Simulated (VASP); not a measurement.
A convergence study with VASP on Pb (fcc): a few settings are varied, all else stays as given below, so the limit is that of these other settings. The cell's lengths are 1 % over those of the tabulated start, so it is off equilibrium.

```
CELL_PARAMETERS angstrom
      0.00000     2.49975     2.49975
      2.49975     0.00000     2.49975
      2.49975     2.49975     0.00000
ATOMIC_POSITIONS crystal
  Pb 0.00000 0.00000 0.00000
```

Computed with PBE GGA, VASP's PBE PAW potentials (set 64) (plane waves; VASP). The last row used: 550 eV cut-off, 10×10×10 Γ-centred mesh, first-order Methfessel-Paxton smearing of 0.10 eV, potentials Pb_d.

```csv
setting,E (eV/atom),pressure (GPa),electronic steps
"ALGO = Normal, EDIFF = 1E-2",-3.5595,-1.75,6
"ALGO = Normal, EDIFF = 1E-3",-3.5576,0.22,8
"ALGO = Normal, EDIFF = 1E-4",-3.5576,0.42,8
"ALGO = Normal, EDIFF = 1E-5",-3.5576,0.69,9
"ALGO = Normal, EDIFF = 1E-6",-3.5576,0.75,10
"ALGO = Normal, EDIFF = 1E-7",-3.5576,0.74,11
"ALGO = Normal, EDIFF = 1E-8",-3.5576,0.74,13
"ALGO = Normal, EDIFF = 1E-9",-3.5576,0.74,15
"ALGO = Fast, EDIFF = 1E-2",-3.5594,-1.41,6
"ALGO = Fast, EDIFF = 1E-3",-3.5575,-0.47,8
"ALGO = Fast, EDIFF = 1E-4",-3.5576,1.21,9
"ALGO = Fast, EDIFF = 1E-5",-3.5576,0.80,12
"ALGO = Fast, EDIFF = 1E-6",-3.5576,0.75,13
"ALGO = Fast, EDIFF = 1E-7",-3.5576,0.73,16
"ALGO = Fast, EDIFF = 1E-8",-3.5576,0.74,22
"ALGO = Fast, EDIFF = 1E-9",-3.5576,0.74,24
"ALGO = All, EDIFF = 1E-2",-3.5557,0.41,7
"ALGO = All, EDIFF = 1E-3",-3.5575,1.13,9
"ALGO = All, EDIFF = 1E-4",-3.5576,0.66,10
"ALGO = All, EDIFF = 1E-5",-3.5576,0.84,12
"ALGO = All, EDIFF = 1E-6",-3.5576,0.74,14
"ALGO = All, EDIFF = 1E-7",-3.5576,0.77,17
"ALGO = All, EDIFF = 1E-8",-3.5576,0.77,17
"ALGO = All, EDIFF = 1E-9",-3.5576,0.77,17
```

Left out are rungs that failed or repeat a setting and relaxations that didn't move; long series are thinned to 24 rows.

The compound is Pb in the fcc structure. The cell was not relaxed at this level.
